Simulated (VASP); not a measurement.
# From one sheet to two: 1T-PtSe2 monolayer

Aim: relax 1T-PtSe2 monolayer, place its levels against the vacuum, then find how two sheets stack and bind.

Method: PBE with D3(BJ); plane waves and PAW (Pt, Se), in the first sound run; inputs show where later runs differ, in VASP 6.6.1.

Report form: the programs' logs are mostly left out.

### Step 1. Set-up

The cell holds 3 atoms: 1 Pt and 2 Se. Cell: a = 3.750 Å, b = 3.750 Å, c = 22.000 Å, α = 90.0°, β = 90.0°, γ = 120.0°. Vacuum lies along c.

### Step 2. Relaxing the monolayer

The sheet's cell relaxes in its plane with the atoms, while the vacuum is kept.

Input file INCAR:

```
SYSTEM = PtSe2
PREC = Normal
ENCUT = 350
EDIFF = 1E-06
NELM = 120
ISMEAR = 0
SIGMA = 0.03
LREAL = .FALSE.
ALGO = Normal
GGA = PE
IVDW = 12
NBANDS = 17
LASPH = .TRUE.
LORBIT = 11
LWAVE = .FALSE.
LCHARG = .FALSE.
KPAR = 4
IBRION = 2
NSW = 50
ISIF = 3
EDIFFG = -0.015
POTIM = 0.4
IDIPOL = 3
LDIPOL = .TRUE.
DIPOL = 0.5 0.5 0.5
LATTICE_CONSTRAINTS = .TRUE. .TRUE. .FALSE.
```

Input file POSCAR:

```
PtSe2
1.0
    3.7500000000      0.0000000000      0.0000000000
   -1.8750000000      3.2475952642      0.0000000000
    0.0000000000      0.0000000000     22.0000000000
Pt Se
1 2
Direct
    0.0000000000      0.0000000000      0.5000000000
    0.3333333333      0.6666666667      0.4409090909
    0.6666666667      0.3333333333      0.5590909091
```

Input file KPOINTS:

```
Automatic mesh
0
Gamma
9 9 1
0 0 0
```

Potentials, in the order of the species: Pt and Se (PBE family, release 64).

The run is started by

```bash
mpirun -np 4 vasp_std
```

Elapsed: 49 s, on 4 MPI ranks of AMD EPYC 7R43, shared host; peak memory 0.73 GiB.

The gap is read on the k-mesh alone, so it is an upper bound where the band edges lie off the mesh. The run keeps the 12 symmetry operations of its start, so it cannot find a distortion of lower symmetry.

Step by step:

```csv
step,energy less that of the first step (eV),largest force (eV/Å),pressure (GPa),volume (Å³)
1,0.0000,0.0067,-0.36,267.93
2,-0.0045,0.2855,0.34,261.92
3,-0.0065,0.1836,0.08,264.03
4,-0.0086,0.1382,0.06,263.33
5,-0.0113,0.0027,-0.01,261.23
```

```csv
cell as run,before,after,change
a (Å),3.750,3.703,-1.3 %
b (Å),3.750,3.703,-1.3 %
```

The atoms that moved most (Å, along periodic axes as changes of fractional coordinates times the final cell, across vacuum about the mean position):

```csv
atom,dx,dy,dz,length
Se2,0.000,0.000,-0.027,0.027
Se3,0.000,0.000,0.027,0.027
```

The relaxed structure:

```
Pt Se
1.0
     3.70284    0.00000    0.00000
    -1.85142    3.20675    0.00000
     0.00000    0.00000   22.00000
Pt Se
1 2
Cartesian
  0.0000 0.0000 11.0000
  0.0000 2.1378 9.6734
  1.8514 1.0689 12.3266
```

Numbers from this step:

```
electronic cycles              : 50
electrons                      : 22
free energy (TOTEN)            : -15.18 eV
Fermi energy                   : -2.936 eV
metallic                       : no
dipole moment                  : 0, 0, 0 e·Å
gap on the k-mesh              : 1.348 eV
least direct gap on the k-mesh : 1.576 eV
```

The run ended after 5 ionic steps, 0.011 eV below its first step, once forces and stress met EDIFFG = -0.015.

### Step 3. A second relaxation

The plane waves were chosen for the start cell, so the relaxation is repeated from its end.

Changes to INCAR since step 2:

```diff
@@ -18,3 +18,3 @@
 IBRION = 2
-NSW = 50
+NSW = 30
 ISIF = 3
```

Input file POSCAR:

```
PtSe2
1.0
    3.7028369179      0.0000000000      0.0000000000
   -1.8514184590      3.2067508370      0.0000000000
    0.0000000000      0.0000000000     22.0000000000
Pt Se
1 2
Direct
    0.0000000000      0.0000000000      0.5000000000
    0.3333333333      0.6666666667      0.4396979050
    0.6666666667      0.3333333333      0.5603020950
```

KPOINTS is that of step 2.

The run is started by

```bash
mpirun -np 4 vasp_std
```

It took 19 s on 4 MPI ranks; peak memory 0.7 GiB.

Little changed from the start: no atom moved by 0.005 Å and no cell edge by 0.1 %.

Numbers from this step:

* electronic cycles: 22
* Fermi energy: -2.930 eV

The start already met the threshold, so nothing moved.

### Step 4. Potential and states of the slab

A static run writes the electrostatic potential without exchange and correlation (LVHAR), which is flat in the vacuum and gives the level to count from. The dipole correction cancels the field that unlike faces would set up across the vacuum.

Input file INCAR:

```
SYSTEM = PtSe2
PREC = Normal
ENCUT = 350
EDIFF = 1E-06
NELM = 120
ISMEAR = 0
SIGMA = 0.03
LREAL = .FALSE.
ALGO = Fast
GGA = PE
IVDW = 12
NBANDS = 17
LASPH = .TRUE.
LORBIT = 11
LWAVE = .FALSE.
LCHARG = .TRUE.
IDIPOL = 3
LDIPOL = .TRUE.
DIPOL = 0.5 0.5 0.5
LVHAR = .TRUE.
LVACPOTAV = .TRUE.
NEDOS = 1500
LELF = .TRUE.
```

POSCAR is that of step 3.

KPOINTS is that of step 3.

Input file KPOINTS_OPT:

```
Line mode
14
Line-mode
Reciprocal
  0.00000000   0.00000000   0.00000000 GAMMA
  0.50000000   0.00000000   0.00000000 M

  0.50000000   0.00000000   0.00000000 M
  0.33333333   0.33333333   0.00000000 K

  0.33333333   0.33333333   0.00000000 K
  0.00000000   0.00000000   0.00000000 GAMMA
```

The run is started by

```bash
mpirun -np 4 vasp_std
```

Elapsed: 38 s, on 4 MPI ranks; peak memory 0.49 GiB; 2.5 min of CPU time.

Numbers from this step:

* Fermi energy: -2.928 eV
* least gap on mesh and path: 1.340 eV
* least direct gap on mesh and path: 1.574 eV
* vacuum levels: 2.584, 2.584 eV
* ionisation potentials of the upper and lower face: 5.640, 5.640 eV
* electron affinities of the upper and lower face: 4.301, 4.301 eV

The electronic bands at the labelled points (eV, zero at the valence-band top; v1 is the highest filled band, c1 the lowest empty one):

```csv
point,v4,v3,v2,v1,c1,c2,c3,c4
Γ,-1.32,-0.69,0.00,0.00,2.95,2.95,4.50,5.21
0.46 of the way,-2.23,-0.50,-0.28,-0.27,1.34,2.54,5.62,5.81
M,-2.32,-1.97,-1.80,-1.49,2.40,2.69,4.65,6.14
0.46 of the way,-2.36,-2.34,-1.28,-1.03,1.96,2.25,5.34,7.13
K,-2.55,-2.33,-0.99,-0.99,1.76,1.76,6.02,8.09
0.46 of the way,-2.28,-1.10,-0.86,-0.13,1.63,1.93,6.21,6.32
Γ,-1.32,-0.69,0.00,0.00,2.95,2.95,4.50,5.21
```

Of the projections kept (Pt, Se), the largest for each band there; the rest of the weight can lie on other orbitals:

```csv
point,v4,v3,v2,v1,c1,c2,c3,c4
Γ,Pt 0.79,Se 0.98,Se 0.90,Se 0.90,Se 0.61,Se 0.61,Se 0.58,Se 0.66
M,Pt 1.00,Pt 0.90,Se 0.80,Se 0.88,Pt 0.51,Se 0.59,Pt 0.61,Se 0.63
K,Pt 0.98,Se 0.77,Pt 0.71,Pt 0.71,Se 0.51,Se 0.51,Pt 0.55,Se 0.58
Γ,Pt 0.79,Se 0.98,Se 0.90,Se 0.90,Se 0.61,Se 0.61,Se 0.58,Se 0.66
```

Zero at the Fermi level. Planar average of the electrostatic potential against height:

height (Å), planar average of the electrostatic potential (eV) and a bar from the least value:
```
        0        5.5 ##############################
        1        5.5 ##############################
        2        5.5 ##############################
        3        5.5 ##############################
        4        5.5 ##############################
        5        5.5 ##############################
        6        5.5 ##############################
        7        5.5 ##############################
        8        5.2 #############################
        9       -0.9 ###################
       10       -8.0 ######
       11      -11.2 
       12       -8.0 ######
       13       -0.9 ###################
       14        5.2 #############################
       15        5.5 ##############################
       16        5.5 ##############################
       17        5.5 ##############################
       18        5.5 ##############################
       19        5.5 ##############################
       20        5.5 ##############################
       21        5.5 ##############################
```

Density of states in the PAW spheres, an atom over height of the layer and energy from the Fermi level.

Ten even steps from '0' (0.00 states/eV) to '9' (3.91 states/eV), each cell a mean:
```
000
000
222
121
010
131
010
191
020
030
040
151
020
141
171
030
010
000
000
000
000
000
```
Columns: height of the layer (Å) from 9.7 to 12.3; rows upwards: energy from the Fermi level (eV) from -7.9 to 0.5.

ELF in the ca plane at fractional y = 0.000, with atoms of Pt within 0.2 Å of it. It is the smooth field of the valence electrons, not physical close to the nuclei.

Ten even steps from '0' (0.00) to '9' (0.73), each cell a mean:
```
00000000000000000001353001442100000000000000
00000000000000000012344223443210000000100000
00000000001000001345654444566532100000000000
00000000001000024688875334788875210000000000
00000000000000135899985224799997410000000000
00000000000000125799985324789986310000000000
00000000000000012467765434677653100004000000
00000000000000000123444434444321000000000000
00000000001000000001343102442100000000000000
00000000000000000001352011542000000000000000
```
Columns run along c (16.0 Å, from fractional 0.11 to 0.83 of the cell), rows up along a (3.7 Å). Atoms in or near the plane, at fractional coordinates: Pt at (0.50, 0.00).

Valence density in the ca plane at fractional y = 0.000, with atoms of Pt within 0.2 Å of it. It is the smooth field of the valence electrons, not physical close to the nuclei.

Values in e/Å³, 6 rows by 16 columns, each cell a mean:
```
0.0 0.0 0.0 0.0 0.0 0.0 0.0 0.2 1.9 1.5 0.1 0.0 0.0 0.0 0.0 0.0
0.0 0.0 0.0 0.0 0.0 0.0 0.1 0.2 0.6 0.5 0.2 0.0 0.0 0.0 0.0 0.0
0.0 0.0 0.0 0.0 0.0 0.0 0.1 0.3 0.2 0.3 0.3 0.1 0.0 0.0 0.0 0.0
0.0 0.0 0.0 0.0 0.0 0.0 0.1 0.3 0.3 0.3 0.3 0.1 0.0 0.0 0.0 0.0
0.0 0.0 0.0 0.0 0.0 0.0 0.0 0.2 0.9 0.7 0.2 0.0 0.0 0.0 0.0 0.0
0.0 0.0 0.0 0.0 0.0 0.0 0.0 0.3 2.3 1.8 0.1 0.0 0.0 0.0 0.0 0.0
```
Columns run along c (16.0 Å, from fractional 0.11 to 0.83 of the cell), rows up along a (3.7 Å). Atoms in or near the plane, at fractional coordinates: Pt at (0.50, 0.00).

The map of layer states is cut here 0.5 eV above the Fermi level, so it leaves out the states above that.

The vacuum level lies 5.64 eV above the highest filled level at the upper face; both faces agree, as the slab has next to no dipole.

The program found no field-free point at its default tolerance, but its printed level agrees with the flat part of the planar average.

### Step 5. The slab in a field, field -0.1

A field across the slab, with the atoms held, gives the electronic response: the dipole changes linearly with the field, and the energy has a linear term from the slab's own dipole and a quadratic one from its polarisability.

Changes to INCAR since step 4:

```diff
@@ -15,3 +15,4 @@
 LWAVE = .FALSE.
-LCHARG = .TRUE.
+LCHARG = .FALSE.
+KPAR = 4
 IDIPOL = 3
@@ -19,5 +20,2 @@
 DIPOL = 0.5 0.5 0.5
-LVHAR = .TRUE.
-LVACPOTAV = .TRUE.
-NEDOS = 1500
-LELF = .TRUE.
+EFIELD = -0.1
```

POSCAR is that of step 4.

KPOINTS is that of step 4.

The run is started by

```bash
mpirun -np 4 vasp_std
```

Elapsed: 17 s, on 4 MPI ranks; peak memory 0.66 GiB; 66 s of CPU time.

This step gave:

```
electronic cycles : 20
Fermi energy      : -2.863 eV
dipole moment     : 0, 0, -0.03234 e·Å
```

VASP counts the dipole in electrons times Å, so a positive number points the physical dipole along −c. A positive EFIELD is likewise a physical field along −c.

Energy at zero smearing: -15.18438 eV.

### Step 6. The slab in a field, field 0.1

Changes to INCAR since step 5:

```diff
@@ -20,2 +20,2 @@
 DIPOL = 0.5 0.5 0.5
-EFIELD = -0.1
+EFIELD = 0.1
```

POSCAR is that of step 5.

KPOINTS is that of step 5.

The run is started by

```bash
mpirun -np 4 vasp_std
```

Wall time 19 s (4 MPI ranks); peak memory 0.69 GiB.

This step gave:

```
dipole moment : 0, 0, 0.03235 e·Å
```

Energy at zero smearing: -15.18438 eV.

### Step 7. With spin-orbit coupling

This step: PBE with D3(BJ), spin-orbit coupling; plane waves and PAW (Pt, Se) (VASP 6.6.1).

For heavy elements spin-orbit coupling shifts the highest filled levels.

Changes to INCAR since step 6:

```diff
@@ -11,5 +11,9 @@
 IVDW = 12
-NBANDS = 17
+LNONCOLLINEAR = .TRUE.
+MAGMOM = 0 0 0 0 0 0 0 0 0
+NBANDS = 34
+GGA_COMPAT = .FALSE.
 LASPH = .TRUE.
-LORBIT = 11
+LSORBIT = .TRUE.
+LMAXMIX = 4
 LWAVE = .FALSE.
@@ -20,2 +24 @@
 DIPOL = 0.5 0.5 0.5
-EFIELD = 0.1
```

POSCAR is that of step 6.

KPOINTS is that of step 6.

KPOINTS_OPT is that of step 4.

The run is started by

```bash
mpirun -np 4 vasp_ncl
```

It took 2.1 min on 4 MPI ranks; peak memory 1.7 GiB.

Numbers from this step:

| Quantity | Value |
| --- | --- |
| electronic cycles | 22 |
| free energy (TOTEN) | -15.58 eV |
| Fermi energy | -2.686 eV |
| least gap on mesh and path | 1.155 eV |
| least direct gap on mesh and path | 1.406 eV |
| dipole moment | 0, 0, 0 e·Å |

On-site spin-orbit energy by atom:

```csv
atom,on-site spin-orbit energy (eV)
Pt1,-0.739
Se2,-0.029
Se3,-0.029
```

Electronic bands along the path, in eV, zero at the valence-band top; v1 is the highest filled band, c1 the lowest empty one:

```csv
point,v4,v3,v2,v1,c1,c2,c3,c4
Γ,-0.36,-0.36,0.00,0.00,2.73,2.73,2.77,2.77
0.46 of the way,-0.52,-0.52,-0.27,-0.27,1.15,1.15,2.34,2.34
M,-1.91,-1.91,-1.60,-1.60,2.21,2.21,2.48,2.48
0.46 of the way,-1.49,-1.49,-1.16,-1.16,1.76,1.76,2.07,2.07
K,-1.26,-1.26,-1.08,-1.08,1.56,1.56,1.57,1.57
0.46 of the way,-1.06,-1.06,-0.27,-0.27,1.43,1.43,1.74,1.74
Γ,-0.36,-0.36,0.00,0.00,2.73,2.73,2.77,2.77
```

The path shows an indirect gap of 1.15 eV (valence top at Γ, conduction bottom between Γ and M). The least direct gap is 1.42 eV.

### Step 8. A rigid stacking

This step: PBE with D3(BJ); plane waves and PAW (Pt, Se) (VASP 6.6.1).

System of this step: bilayer of 1T-PtSe2 monolayer. The cell holds 6 atoms: 2 Pt and 4 Se. Its edges and angles: a = 3.703 Å, b = 3.703 Å, c = 25.407 Å, α = 90.0°, β = 90.0°, γ = 120.0°. upper sheet same orientation, shifted by (0.00, 0.00). Vacuum lies along c.

Two rigid sheets are set at a typed distance in several high-symmetry stackings, to find where to start. The upper sheet is shifted or turned in the plane and never flipped over.

Input file INCAR:

```
SYSTEM = PtSe2
PREC = Normal
ENCUT = 350
EDIFF = 1E-05
NELM = 120
ISMEAR = 0
SIGMA = 0.03
LREAL = .FALSE.
ALGO = Fast
GGA = PE
IVDW = 12
NBANDS = 28
LASPH = .TRUE.
LORBIT = 11
LWAVE = .FALSE.
LCHARG = .FALSE.
KPAR = 4
IDIPOL = 3
LDIPOL = .TRUE.
DIPOL = 0.5 0.5 0.5
```

Input file POSCAR:

```
PtSe2
1.0
    3.7028369179      0.0000000000      0.0000000000
   -1.8514184590      3.2067508370      0.0000000000
    0.0000000000      0.0000000000     25.4065843600
Pt Se
2 4
Direct
    0.0000000000      0.0000000000      0.3867755700
    0.0000000000      0.0000000000      0.6132244300
    0.3333333300      0.6666666700      0.3345589400
    0.6666666700      0.3333333300      0.4389921900
    0.3333333300      0.6666666700      0.5610078100
    0.6666666700      0.3333333300      0.6654410600
```

KPOINTS is that of step 7.

The run is started by

```bash
mpirun -np 4 vasp_std
```

Elapsed: 25 s, on 4 MPI ranks; peak memory 0.76 GiB.

This step gave:

```
electronic cycles              : 15
electrons                      : 44
free energy (TOTEN)            : -30.70 eV
Fermi energy                   : -0.6442 eV
gap on the k-mesh              : 0.7995 eV
least direct gap on the k-mesh : 1.119 eV
```

Force by atom:

```csv
atom,x (eV/Å),y (eV/Å),z (eV/Å),size
Pt1,0.000,0.000,0.148,0.148
Pt2,0.000,0.000,-0.148,0.148
Se3,0.000,0.000,-0.028,0.028
Se4,0.000,0.000,0.041,0.041
Se5,0.000,0.000,-0.041,0.041
Se6,0.000,0.000,0.028,0.028
```

Energy at zero smearing: -30.70399 eV.

### Step 9. A rigid stacking

INCAR is that of step 8.

Input file POSCAR:

```
PtSe2
1.0
    3.7028369179      0.0000000000      0.0000000000
   -1.8514184590      3.2067508370      0.0000000000
    0.0000000000      0.0000000000     25.4065843600
Pt Se
2 4
Direct
    0.0000000000      0.0000000000      0.3867755700
    0.3333333300      0.6666666700      0.6132244300
    0.3333333300      0.6666666700      0.3345589400
    0.6666666700      0.3333333300      0.4389921900
    0.6666666700      0.3333333300      0.5610078100
    0.0000000000      1.0000000000      0.6654410600
```

KPOINTS is that of step 8.

The run is started by

```bash
mpirun -np 4 vasp_std
```

It took 25 s on 4 MPI ranks; peak memory 0.75 GiB.

Energy at zero smearing: -30.51713 eV.

### Step 10. A rigid stacking

INCAR is that of step 9.

Input file POSCAR:

```
PtSe2
1.0
    3.7028369179      0.0000000000      0.0000000000
   -1.8514184590      3.2067508370      0.0000000000
    0.0000000000      0.0000000000     25.4065843600
Pt Se
2 4
Direct
    0.0000000000      0.0000000000      0.3867755700
    0.6666666700      0.3333333300      0.6132244300
    0.3333333300      0.6666666700      0.3345589400
    0.6666666700      0.3333333300      0.4389921900
    1.0000000000      0.0000000000      0.5610078100
    0.3333333300      0.6666666700      0.6654410600
```

KPOINTS is that of step 9.

The run is started by

```bash
mpirun -np 4 vasp_std
```

It took 21 s on 4 MPI ranks; peak memory 0.81 GiB.

Energy at zero smearing: -30.68800 eV.

### Step 11. A rigid stacking

INCAR is that of step 10.

Input file POSCAR:

```
PtSe2
1.0
    3.7028369179      0.0000000000      0.0000000000
   -1.8514184590      3.2067508370      0.0000000000
    0.0000000000      0.0000000000     25.4065843600
Pt Se
2 4
Direct
    0.0000000000      0.0000000000      0.3867755700
    0.0000000000      0.0000000000      0.6132244300
    0.3333333300      0.6666666700      0.3345589400
    0.6666666700      0.3333333300      0.4389921900
    0.6666666700      0.3333333300      0.5610078100
    0.3333333300      0.6666666700      0.6654410600
```

KPOINTS is that of step 10.

The run is started by

```bash
mpirun -np 4 vasp_std
```

Wall time 21 s (4 MPI ranks); peak memory 0.8 GiB.

Energy at zero smearing: -30.48231 eV.

### Step 12. A rigid stacking

INCAR is that of step 11.

Input file POSCAR:

```
PtSe2
1.0
    3.7028369179      0.0000000000      0.0000000000
   -1.8514184590      3.2067508370      0.0000000000
    0.0000000000      0.0000000000     25.4065843600
Pt Se
2 4
Direct
    0.0000000000      0.0000000000      0.3867755700
    0.3333333300      0.6666666700      0.6132244300
    0.3333333300      0.6666666700      0.3345589400
    0.6666666700      0.3333333300      0.4389921900
    0.0000000000      1.0000000000      0.5610078100
    0.6666666700      0.3333333300      0.6654410600
```

KPOINTS is that of step 11.

The run is started by

```bash
mpirun -np 4 vasp_std
```

Elapsed: 17 s, on 4 MPI ranks; peak memory 0.78 GiB.

Energy at zero smearing: -30.70899 eV.

### Step 13. Relaxing the bilayer

The lowest stacking relaxes at the monolayer's lattice.

Changes to INCAR since step 12:

```diff
@@ -3,3 +3,3 @@
 ENCUT = 350
-EDIFF = 1E-05
+EDIFF = 1E-06
 NELM = 120
@@ -17,2 +17,8 @@
 KPAR = 4
+IBRION = 2
+NSW = 50
+ISIF = 2
+EDIFFG = -0.015
+POTIM = 0.4
+MAXMIX = 40
 IDIPOL = 3
```

POSCAR is that of step 12.

KPOINTS is that of step 12.

The run is started by

```bash
mpirun -np 4 vasp_std
```

Run time: 4.1 min. Hardware: 4 MPI ranks; peak memory 0.83 GiB.

The run keeps the 6 symmetry operations of its start, so it cannot find a distortion of lower symmetry.

Relaxation path:

```csv
step,energy less that of the first step (eV),largest force (eV/Å)
1,0.0000,0.1195
2,-0.0009,0.0726
3,-0.0016,0.1084
4,-0.0023,0.1085
5,-0.0042,0.1103
6,-0.0068,0.1461
7,-0.0077,0.2204
8,-0.0080,0.1939
9,-0.0087,0.1931
10,-0.0106,0.1916
11,-0.0143,0.1899
12,-0.0210,0.1842
13,-0.0314,0.1719
14,-0.0338,0.1993
15,-0.0365,0.1727
16,-0.0402,0.0407
17,-0.0404,0.0167
18,-0.0404,0.0138
```

The atoms that moved most (Å):

```csv
atom,dx,dy,dz,length
Pt2,0.000,0.000,-0.209,0.209
Pt1,0.000,0.000,0.207,0.207
Se6,0.000,0.000,-0.204,0.204
Se4,0.000,0.000,0.202,0.202
Se3,0.000,0.000,0.202,0.202
Se5,0.000,0.000,-0.198,0.198
```

The relaxed structure:

```
Pt Se
1.0
     3.70284    0.00000    0.00000
    -1.85142    3.20675    0.00000
     0.00000    0.00000   25.40658
Pt Se
2 4
Direct
  0.00000 0.00000 0.39491
  0.33333 0.66667 0.60499
  0.33333 0.66667 0.34251
  0.66667 0.33333 0.44695
  0.00000 0.00000 0.55322
  0.66667 0.33333 0.65741
```

Numbers from this step:

| Item | Value |
| --- | --- |
| electronic cycles | 176 |
| free energy (TOTEN) | -30.75 eV |
| Fermi energy | -0.3309 eV |
| dipole moment | 0, 0, 0.006467 e·Å |
| gap on the k-mesh | 0.555 eV |
| least direct gap on the k-mesh | 1.097 eV |

The run ended after 18 ionic steps, 0.040 eV below its first step, once the forces on the free atoms met EDIFFG = -0.015.

(Continued in part 2 of 2.)

[Lines on the potential files, build, host, timing and source positions are cut from VASP's logs without a mark.]

[Logs are printed without paths, hosts, clocks, repeated set-up lines and the standing remarks that a program may print on its own settings, such as how far it seeks lower states.]

[Hosts, paths, dates, database ids (printed as entryN), source tags and the programs' standing remarks are cut or masked in the printed files.]

[Runs that stopped without an error message from VASP are left out.]

[In band tables of VASP the shares of atoms and orbitals are scaled to a sum of 1 inside the atoms' spheres.]
